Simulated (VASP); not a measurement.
VASP runs on WSe₂ share one base input (PBE GGA, plane waves, VASP's PBE PAW potentials (set 64)) and change the settings named in each case.

KPOINTS:
```
K-points
0
gamma
 9 9 1
```

INCAR:
```
! general
SYSTEM  = WSe2
PREC    = Accurate
ENCUT   = 300   ! plane-wave cut-off (eV)
LREAL   = .FALSE.
LASPH   = .TRUE.   ! aspherical one-centre terms

! electronic loop
EDIFF   = 1E-6
NELM    = 100
ALGO    = Normal   ! blocked Davidson
LMAXMIX = 6

! smearing
ISMEAR  = 1   ! Methfessel-Paxton
SIGMA   = 0.2   ! width (eV)

! functional
GGA     = PE

! ions
ISIF    = 2   ! forces and stress, cell fixed

! output
LWAVE   = .FALSE.
LCHARG  = .FALSE.

! other
LDIPOL  = .TRUE.
IDIPOL  = 3
DIPOL   = 0.5 0.5 0.5
```

**POSCAR**
```
WSe2
44.3860
  0.0737720678   0.0000000000   0.0000000000
 -0.0368860226   0.0638885009   0.0000000000
  0.0000000000   0.0000000000   0.5000000000
W Se
2 4
Cartesian
  0.0368860745   0.0212961457   0.3273735000
 -0.0000000294   0.0425923552   0.1726265000
 -0.0000000294   0.0425923552   0.3648220000
  0.0368860745   0.0212961457   0.1351780000
  0.0368860745   0.0212961457   0.2100750000
 -0.0000000294   0.0425923552   0.2899250000
```

POTCAR, in this order: W_sv Se (PBE.64 set). Program: vasp_std.

The input is changed, and against the base run the energy per atom (σ→0) increases by 0.001 eV/atom; the largest force falls by 0.016 eV/Å. What was changed between the two runs?
(A) GGA_COMPAT = .FALSE., LNONCOLLINEAR = .TRUE., LSORBIT = .TRUE., MAGMOM = 0.0 0.0 0.0 0.0 0.0 0.0 0.0 0.0 0.0 0.0 0.0 0.0 0.0 0.0 0.0 0.0 0.0 0.0, program vasp_ncl
(B) LDAU = .TRUE., LDAUJ = 0 0, LDAUL = 2 -1, LDAUTYPE = 2, LDAUU = 5.0 0
(C) SIGMA = 0.8
(D) DIPOL removed, IDIPOL removed, LDIPOL removed

C, SIGMA = 0.8

At this cut-off the stress carries a Pulay error, which pulls relaxed volumes low. The cell holds a wide vacuum, so values per volume refer to the whole cell.

The cell is a sheet with vacuum, built from a database entry that may be metastable or hypothetical.
